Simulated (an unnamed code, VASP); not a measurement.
# SrO in two plane-wave programs

Aim: how closely do two programs agree when they are given the same cell, functional and k mesh? The cell is taken from a series of runs on this material, whose earlier steps may have relaxed, scaled, displaced or heated it; both programs get it as it stands.

Calculated with the unnamed code; plane waves, with VASP 6.6.1 beside it; HSE06.

## (1) The structure

It takes space group Fm-3m (No. 225, cubic). Conventional cell: a = 5.053 Å, b = 5.053 Å, c = 5.053 Å, α = 90.00°, β = 90.00°, γ = 90.00°. Sr has 6 O at 2.53 Å nearest. Nearest to O lie 6 Sr at 2.53 Å. Farther neighbours and most contacts between anions are not listed.

Coordinates:

```
Sr O
1.0
     0.00000    2.52665    2.52665
     2.52665    0.00000    2.52665
     2.52665    2.52665    0.00000
Sr O
1 1
Direct
  0.00000 0.00000 0.00000
  0.50000 0.50000 0.50000
```

## (2) VASP: single point, HSE06

With cell and atoms fixed, the geometry can't cause a difference; cores, projectors, grids and the points listed under the comparison can.

Lines of VASP's logs that name or quote its potential files are left out.

The run reads the wave functions of an earlier VASP run, which isn't shown here.

Contents of INCAR:

```
SYSTEM = SrO
PREC = Accurate
ENCUT = 520
EDIFF = 1E-06
NELM = 100
ISMEAR = -1
SIGMA = 0.02
LREAL = .FALSE.
ALGO = Normal
LHFCALC = .TRUE.
AEXX = 0.25
GGA = PE
HFSCREEN = 0.208
LASPH = .TRUE.
NBANDS = 14
PRECFOCK = Fast
LORBIT = 11
LWAVE = .FALSE.
LCHARG = .FALSE.
KPAR = 8
ISIF = 2
```

Contents of POSCAR:

```
SrO
1.0
    0.0000000000      2.5266548022      2.5266548022
    2.5266548022      0.0000000000      2.5266548022
    2.5266548022      2.5266548022      0.0000000000
Sr O
1 1
Direct
    0.0000000000      0.0000000000      0.0000000000
    0.5000000000      0.5000000000      0.5000000000
```

Contents of KPOINTS:

```
Automatic mesh
0
Gamma
6 6 6
0 0 0
```

PAW data sets: Sr_sv and O (PBE family, release 64).

Run with:

```bash
$ mpirun -np 8 vasp_std
```

Numbers of over 12 decimals in the logs are rounded to 6 here.

Log:

```text
[banner, memory and clock lines left out]
running    8 mpi-ranks, on    1 nodes
 distrk:  each k-point on    1 cores,    8 groups
 distr:  one band on    1 cores,    1 groups

 POSCAR found type information on POSCAR SrO
 POSCAR found :  2 types and       2 ions
|                                                                             |
|           W    W    AA    RRRRR   N    N  II  N    N   GGGG   !!!           |
|           W    W   A  A   R    R  NN   N  II  NN   N  G    G  !!!           |
|           W    W  A    A  R    R  N N  N  II  N N  N  G       !!!           |
|           W WW W  AAAAAA  RRRRR   N  N N  II  N  N N  G  GGG   !            |
|           WW  WW  A    A  R   R   N   NN  II  N   NN  G    G                |
|           W    W  A    A  R    R  N    N  II  N    N   GGGG   !!!           |
|                                                                             |
|     For optimal performance we recommend to set                             |
|       NCORE = 2 up to number-of-cores-per-socket                            |
|     NCORE specifies how many cores store one orbital (NPAR=cpu/NCORE).      |
|     This setting can greatly improve the performance of VASP for DFT.       |
|     The default, NCORE=1 might be grossly inefficient on modern             |
|     multi-core architectures or massively parallel machines. Do your        |
|     Unfortunately you need to use the default for GW and RPA                |
|     calculations (for HF NCORE is supported but not extensively tested      |
|     yet).                                                                   |
|                                                                             |

 LDA part: xc-table for (Slater+PW92), standard interpolation
 found WAVECAR, reading the header
 POSCAR, INCAR and KPOINTS ok, starting setup
 FFT: planning ... GRIDC
 FFT: planning ... GRID_SOFT
 FFT: planning ... GRID
 reading WAVECAR
 the WAVECAR file was read successfully
 initial charge from wavefunction
 entering main loop
       N       E                     dE             d eps       ncg     rms          rms(c)
DAV:   1    -0.141418780020E+02   -0.14142E+02   -0.23085E-01   460   0.575E+00    0.257E+00
DAV:   2    -0.141384330765E+02    0.34449E-02   -0.20661E-02   574   0.142E+00    0.126E+00
DAV:   3    -0.141379937331E+02    0.43934E-03   -0.30317E-03   496   0.520E-01    0.651E-01
DAV:   4    -0.141375229184E+02    0.47081E-03   -0.53291E-04   544   0.220E-01    0.363E-01
DAV:   5    -0.141374130033E+02    0.10992E-03   -0.23372E-04   490   0.132E-01    0.219E-01
DAV:   6    -0.141373772607E+02    0.35743E-04   -0.22342E-05   688   0.558E-02    0.124E-01
DAV:   7    -0.141373679708E+02    0.92899E-05   -0.84604E-06   564   0.323E-02    0.677E-02
DAV:   8    -0.141373661109E+02    0.18599E-05   -0.32553E-06   546   0.187E-02    0.388E-02
DAV:   9    -0.141373657124E+02    0.39848E-06   -0.91986E-07   260   0.104E-02
   1 F= -.14137366E+02 E0= -.14137366E+02  d E =-.257551E-10
```

From OUTCAR (step 2):

```text
ion  position               nearest neighbor table
   1  0.000  0.000  0.000-   2 2.53   2 2.53   2 2.53   2 2.53   2 2.53   2 2.53
   2  0.500  0.500  0.500-   1 2.53   1 2.53   1 2.53   1 2.53   1 2.53   1 2.53

  LATTYP: Found a face centered cubic cell.
 ALAT       =     5.0533096044

 Subroutine GETGRP returns: Found 48 space group operations
 (whereof 48 operations were pure point group operations)

The static configuration has the point symmetry O_h .

 Found     16 irreducible k-points:

   k-points           NKPTS =     16   k-points in BZ     NKDIM =    216   number of bands    NBANDS=     14

   dimension x,y,z NGX =    28 NGY =   28 NGZ =   28
   dimension x,y,z NGXF=    56 NGYF=   56 NGZF=   56

   ENCUT  =  520.0 eV  38.22 Ry    6.18 a.u.   6.64  6.64  6.64*2*pi/ulx,y,z

   NELECT =      16.0000    total number of electrons

 k-points in reciprocal lattice and weights: Automatic mesh
   0.00000000  0.00000000  0.00000000       0.005
   0.16666667  0.00000000  0.00000000       0.037
   0.33333333  0.00000000  0.00000000       0.037
   0.50000000  0.00000000  0.00000000       0.019
   0.16666667  0.16666667  0.00000000       0.028
   0.33333333  0.16666667  0.00000000       0.111
   0.50000000  0.16666667  0.00000000       0.111
  -0.33333333  0.16666667  0.00000000       0.111
  -0.16666667  0.16666667  0.00000000       0.056
[...]
-0.33333333  0.33333333  0.16666667       0.111
  -0.33333333  0.50000000  0.16666667       0.056

  exchange ACFDT corr.  =         0.00000000  see jH, gK, PRB 81, 115126

 average (electrostatic) potential at core
       1 -31.6668       2 -64.1422

 E-fermi :   1.2361

 k-point     1 :       0.0000    0.0000    0.0000
  band No.  band energies     occupation
    ...
      4     -13.5892      2.00000
      5     -13.5892      2.00000
      6       0.8342      2.00000
      7       0.8342      2.00000
      8       0.8343      2.00000
      9       6.7221      0.00000
     10       8.8378      0.00000
     11       8.8378      0.00000
     12       8.8378      0.00000
     13      11.2071      0.00000
    ...

 k-point     2 :       0.1667    0.0000    0.0000
  band No.  band energies     occupation
    ...
      4     -13.6109      2.00000
      5     -13.2287      2.00000
      6       0.0838      2.00000
      7       0.4589      2.00000
      8       0.4589      2.00000
      9       7.9315      0.00000
     10       8.6074      0.00000
     11       9.4367      0.00000
     12       9.4367      0.00000
     13      12.0204      0.00000
    ...

 k-point     3 :       0.3333    0.0000    0.0000
  band No.  band energies     occupation
    ...
      4     -13.6534      2.00000
      5     -12.7365      2.00000
      6      -1.0593      2.00000
      7      -0.1908      2.00000
      8      -0.1908      2.00000
      9       8.8614      0.00000
     10      10.1864      0.00000
     11      10.9132      0.00000
     12      10.9132      0.00000
     13      13.8447      0.00000
    ...

  Total        1.3948992      1.3948992      1.3948992     -0.0000000     -0.0000000      0.0000000
  in kB       69.2764603     69.2764603     69.2764603     -0.0000000     -0.0000000      0.0000000
  external PRESSURE =      69.2764603 kB  Pullay stress =       0.0000000 kB

  energy-cutoff  :      520.00
  volume of cell :       32.26
      direct lattice vectors                 reciprocal lattice vectors
     0.000000000  2.526654802  2.526654802    -0.197890111  0.197890111  0.197890111
     2.526654802  0.000000000  2.526654802     0.197890111 -0.197890111  0.197890111
     2.526654802  2.526654802  0.000000000     0.197890111  0.197890111 -0.197890111

 POSITION                                       TOTAL-FORCE (eV/Angst)
 -----------------------------------------------------------------------------------
      0.00000      0.00000      0.00000        -0.000000     -0.000000     -0.000000
      2.52665      2.52665      2.52665         0.000000      0.000000      0.000000
 -----------------------------------------------------------------------------------
    total drift:                               -0.000000     -0.000000     -0.000000

  FREE ENERGIE OF THE ION-ELECTRON SYSTEM (eV)
  ---------------------------------------------------
  free  energy   TOTEN  =       -14.1373657124 eV

  energy  without entropy=      -14.1373657124  energy(sigma->0) =      -14.13736571

 total charge
# of ion       s       p       d       tot
------------------------------------------
    1        2.017   5.876   0.252   8.145
    2        1.557   3.477   0.000   5.034
--------------------------------------------------
tot          3.574   9.353   0.252  13.179

[... 3 further parts left out ...]
```

The run ends at a pressure of 6.93 GPa.

[end of part 1 of 2]

[Lines on the potential files, build, host, timing and source positions are cut from VASP's logs without a mark.]

[Logs are printed without paths, hosts, clocks, repeated set-up lines and the standing remarks that a program may print on its own settings, such as how far it seeks lower states.]

[Hosts, paths, dates, database ids (printed as entryN), source tags and the programs' standing remarks are cut or masked in the printed files.]

[VASP runs that did not converge can be left out without a line of their own.]
